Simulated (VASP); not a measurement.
Data:

```xyz
2
Lattice="0.0000 2.2900 2.2900 2.2900 0.0000 2.2900 2.2900 2.2900 0.0000" Properties=species:S:1:pos:R:3 pbc="T T T"
Zr     0.0000     0.0000     0.0000
N      2.2900     2.2900     2.2900
```

Calculation: PBE GGA, VASP's PBE PAW potentials (set 64) (plane waves; VASP). Numerical set-up: 520 eV cut-off, 12×12×12 Γ-centred mesh, first-order Methfessel-Paxton smearing of 0.10 eV, potentials Zr_sv N.

### Question
Give the stress tensor in GPa (positive for a compressed cell).

### Answer

```
2.63  0.00  0.00
0.00  2.63  0.00
0.00  0.00  2.63
```
The pressure is its mean diagonal, 2.63 GPa.

The compound is ZrN in the rock salt structure. The cell was not relaxed at this level. The electron count is odd and the run is not spin-polarised, which forces a metal.
